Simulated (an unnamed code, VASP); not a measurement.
## CuB6 in VASP and in the unnamed code

```
CELL_PARAMETERS angstrom
0.00000 3.13927 3.13927
3.13927 0.00000 3.13927
3.13927 3.13927 0.00000
ATOMIC_POSITIONS crystal
Cu 0.00000 0.00000 0.00000
B 0.50000 0.50000 0.00000
B 0.50000 0.00000 0.50000
B 0.00000 0.00000 0.50000
B 0.00000 0.50000 0.00000
B 0.00000 0.50000 0.50000
B 0.50000 0.00000 0.00000
```

Change from the starting cell: species swapped into the Zn6Mo type (Fm-3m, No. 225).

Alike in both runs: task relaxation of cell and atoms; functional PBE; k mesh 6 × 6 × 6; occupations gaussian, width 0.1 eV; no spin polarisation.

```csv
,VASP,unnamed code
version,VASP 6.6.1,unnamed code
potentials or method,"VASP PAW PBE potentials, release 64 (Cu, B)","scalar-relativistic, plane waves, PAW"
plane-wave cutoff (eV),600,420
valence electrons in the cell,29,37
```

|  | VASP | unnamed code | unnamed code less VASP |
| --- | --- | --- | --- |
| gap on the k mesh at the Fermi level, each at its own relaxed structure (eV) | none | none | - |
| relaxed volume (Å³/atom) | 7.43 | 7.44 | +0.012 |
| relaxed cell length with the largest relative difference (Å) | 4.189 | 4.191 | +0.0023 |
| energy change over the relaxation (meV/atom) | -145 | -145 | -0.1 |

A gap of «none» marks a metal or a gap that the smearing closes. The two sets of potentials don't hold the same shells in valence.

Caveats: the volume moved by over 15 % (VASP).

How long it took:

- unnamed code: 9.2 s of wall time on 1 thread of an Arm Neoverse V1, started by `dft run input.yaml --threads 1 --pin off --max-ram 2048MiB --backend cpu --events-out ev --progress --plain --runs-dir out`.

Each time is that of a single run on a host shared with other jobs, which can slow it. The unnamed code's time covers its whole relaxation, of 5 steps. The unnamed code was a development build. These times show the scale of the cost.
